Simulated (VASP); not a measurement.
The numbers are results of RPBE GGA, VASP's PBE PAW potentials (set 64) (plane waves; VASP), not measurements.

Input for VASP

File POSCAR:
```
MgSe
1
    0.0000000000     2.7782435917     2.7782435917
    2.7782435917     0.0000000000     2.7782435917
    2.7782435917     2.7782435917     0.0000000000
Mg Se
1 1
Direct
  0.0000000000   0.0000000000   0.0000000000
  0.5000000000   0.5000000000   0.5000000000
```

**INCAR**
```
LASPH=.True.   # aspherical one-centre terms
LORBIT=11
LMAXMIX=4
ISMEAR=0   # Gaussian
ICHARG=11
SIGMA=0.05   # width (eV)
SYSTEM=MgSe
NELM=100
LCHARG=.False.
LWAVE=.False.
LREAL=.False.
PREC=Accurate
EDIFF=1E-7   # SCF stop (eV)
ENCUT=520   # plane-wave cut-off (eV)
ALGO=Normal
GGA=RP   # RPBE
```

### KPOINTS
```
k-points along high-symmetry lines
15
Line-mode
Reciprocal
  0.000000   0.000000   0.000000 ! GAMMA
  0.500000  -0.000000   0.500000 ! X

  0.500000  -0.000000   0.500000 ! X
  0.625000   0.250000   0.625000 ! U

  0.375000   0.375000   0.750000 ! K
  0.000000   0.000000   0.000000 ! GAMMA

  0.000000   0.000000   0.000000 ! GAMMA
  0.500000   0.500000   0.500000 ! L

  0.500000   0.500000   0.500000 ! L
  0.500000   0.250000   0.750000 ! W

  0.500000   0.250000   0.750000 ! W
  0.500000  -0.000000   0.500000 ! X
```

POTCAR, in this order: Mg Se (PBE.64 set). Program: vasp_std. Read from the step before: CHGCAR.

Output

**OSZICAR**
```
       N       E                     dE             d eps       ncg     rms          rms(c)
DAV:   1     0.233293948991E+02    0.23329E+02   -0.34545E+03  1448   0.787E+02
DAV:   2    -0.499573858188E+01   -0.28325E+02   -0.26803E+02  1848   0.928E+01
DAV:   3    -0.595181585913E+01   -0.95608E+00   -0.95608E+00  1800   0.239E+01
DAV:   4    -0.595494122071E+01   -0.31254E-02   -0.31254E-02  2272   0.155E+00
DAV:   5    -0.595494417092E+01   -0.29502E-05   -0.29502E-05  1792   0.377E-02
DAV:   6    -0.595494419248E+01   -0.21560E-07   -0.21541E-07  2304   0.233E-03
   1 F= -.59549442E+01 E0= -.59549442E+01  d E =-.713483E-11
```

File OUTCAR:
```
 val. band max:        2.8542860227   @ k =   0.0000   0.0000   0.0000

 cond. band min:       4.6830790542   @ k =   0.5000   0.0000   0.5000



 k-point     1 :       0.0000    0.0000    0.0000
  band No.  band energies     occupation
      1      -9.7509      2.00000
      2       2.8543      2.00000
      3       2.8543      2.00000
      4       2.8543      2.00000
      5       5.2251      0.00000
      6      10.3166      0.00000
      7      10.3166      0.00000
      8      10.3166      0.00000

 k-point     2 :       0.0357    0.0000    0.0357
  band No.  band energies     occupation
      1      -9.7376      2.00000
      2       2.7117      2.00000
      3       2.8252      2.00000
      4       2.8252      2.00000
      5       5.3887      0.00000
      6      10.2105      0.00000
      7      10.3708      0.00000
      8      10.3708      0.00000

 k-point     3 :       0.0714    0.0000    0.0714
  band No.  band energies     occupation
      1      -9.6980      2.00000
      2       2.3678      2.00000
      3       2.7416      2.00000
      4       2.7416      2.00000
      5       5.7917      0.00000
      6       9.9374      0.00000
      7      10.5285      0.00000
      8      10.5285      0.00000

 k-point     4 :       0.1071    0.0000    0.1071
  band No.  band energies     occupation
      1      -9.6333      2.00000
      2       1.9420      2.00000
      3       2.6130      2.00000
      4       2.6130      2.00000
      5       6.2997      0.00000
      6       9.5787      0.00000
      7      10.7262      0.00000
      8      10.7759      0.00000

 k-point     5 :       0.1429    0.0000    0.1429
  band No.  band energies     occupation
      1      -9.5454      2.00000
      2       1.4976      2.00000
      3       2.4525      2.00000
      4       2.4525      2.00000
      5       6.8069      0.00000
      6       9.1930      0.00000
      7      10.0518      0.00000
      8      11.0941      0.00000
...
```

The density is held fixed in this step, so its total energy and stress have no physical meaning.

The compound is MgSe in the rock salt structure. It was relaxed first, which changed the volume by +5 %.
